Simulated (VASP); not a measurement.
Method: PBE GGA, VASP's PBE PAW potentials (set 64) (plane waves; VASP 6.6.1).

Input for VASP

### INCAR
```
ALGO  =  Normal
EDIFF  =  1E-6
ENCUT  =  520
GGA  =  PE
ISIF  =  2
ISMEAR  =  0
LASPH  =  T
LCHARG  =  F
LMAXMIX  =  4
LREAL  =  F
LWAVE  =  F
NELM  =  100
PREC  =  Accurate
SIGMA  =  0.05
SYSTEM  =  SrF2
```

**POSCAR**
```
SrF2
1
    0.0000000000     2.9580000000     2.9580000000
    2.9580000000     0.0000000000     2.9580000000
    2.9580000000     2.9580000000     0.0000000000
Sr F
1 2
Direct
  0.0000000000   0.0000000000   0.0000000000
  0.2500000000   0.2500000000   0.2500000000
  0.7500000000   0.7500000000   0.7500000000
```

File KPOINTS:
```
Automatic mesh
0
Gamma
5 5 5
0 0 0
```

POTCAR, in this order: Sr_sv F (PBE.64 set). Program: vasp_std.

Q: What will the output report for the number of irreducible k-points (NKPTS), number of bands (NBANDS), largest plane-wave count, number of space-group operations, FFT grid (NGX, NGY, NGZ)?

A: 
- number of irreducible k-points (NKPTS) = 10
- number of bands (NBANDS) = 16
- largest plane-wave count = 1411
- number of space-group operations = 48
- FFT grid (NGX, NGY, NGZ) = 32 × 32 × 32

The compound is SrF2 in the fluorite structure. The cell was not relaxed at this level.
